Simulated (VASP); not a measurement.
Given:

```xyz
2
Lattice="0.0000 3.2178 3.2178 3.2178 0.0000 3.2178 3.2178 3.2178 0.0000" Properties=species:S:1:pos:R:3 pbc="T T T"
Sn     0.0000     0.0000     0.0000
Sn     1.6089     1.6089     1.6089
```

Computed with PBE GGA with D3 dispersion (Becke-Johnson damping), VASP's PBE PAW potentials (set 64) (plane waves; VASP). Run with 520 eV cut-off, 10×10×10 Γ-centred mesh, first-order Methfessel-Paxton smearing of 0.10 eV, potentials Sn_d.

Q: Give the stress tensor in GPa (positive for a compressed cell).

A: 
```
2.84  0.00  0.00
0.00  2.84  0.00
0.00  0.00  2.84
```
The pressure is its mean diagonal, 2.84 GPa.

The compound is Sn in the diamond structure, grey tin, stable below 13 °C. This cell is one point of a volume scan, at 0.94 of the reference volume.
